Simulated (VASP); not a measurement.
Consider the following.

```xyz
17
Lattice="5.7074 0.0000 0.0000 2.8537 4.9428 0.0000 0.0000 0.0000 20.9410" Properties=species:S:1:pos:R:3 pbc="T T T"
Al     0.0000     0.0000     6.9754
Al     2.8537     0.0000     6.9754
Al     1.4269     2.4714     6.9754
Al     4.2806     2.4714     6.9754
Al     1.4269     0.8238     9.3054
Al     4.2806     0.8238     9.3054
Al     2.8537     3.2952     9.3054
Al     5.7074     3.2952     9.3054
Al     0.0000     1.6476    11.6355
Al     2.8537     1.6476    11.6355
Al     1.4269     4.1190    11.6355
Al     4.2806     4.1190    11.6355
Al     0.0000     0.0000    13.9656
Al     2.8537     0.0000    13.9656
Al     1.4269     2.4714    13.9656
Al     4.2806     2.4714    13.9656
S      2.8537     1.6476    15.3168
```

The numbers are results of PBE GGA, VASP's PBE PAW potentials (set 64) (plane waves; VASP 6.6.1), not measurements. Run with PREC = Normal, EDIFF = 1E-5, 400 eV cut-off, 5×5×1 Γ-centred mesh, first-order Methfessel-Paxton smearing of 0.10 eV, potentials Al S.

**Question.** The ions are relaxed. Give the cell that the relaxation ends in.

**Answer.** 
```xyz
17
Lattice="5.7074 0.0000 0.0000 2.8537 4.9428 0.0000 0.0000 0.0000 20.9410" Properties=species:S:1:pos:R:3 pbc="T T T"
Al     0.0000     0.0000     6.8632
Al     5.7074     4.9260     6.8783
Al     7.1198     2.4798     6.8783
Al     4.2951     2.4798     6.8783
Al     1.4227     0.8214     9.2698
Al     4.2847     0.8214     9.2698
Al     2.8537     3.3000     9.2698
Al     5.7074     3.2952     9.1986
Al     5.7074     1.6773    11.5739
Al     2.8537     1.6476    11.7795
Al     7.1085     4.1041    11.5739
Al     4.3063     4.1041    11.5739
Al     0.0000     0.0000    13.7660
Al     5.7074     4.8921    14.1015
Al     7.0904     2.4968    14.1015
Al     4.3245     2.4968    14.1015
S      2.8537     1.6476    15.7669
```

**Question.** How much energy does the relaxation gain?

**Answer.** The energy (σ→0) changes by -62.5 meV/atom, in 16 ionic steps.

The cell is a thin slab with vacuum, built from Al (fcc): (111) face, S adsorbed.
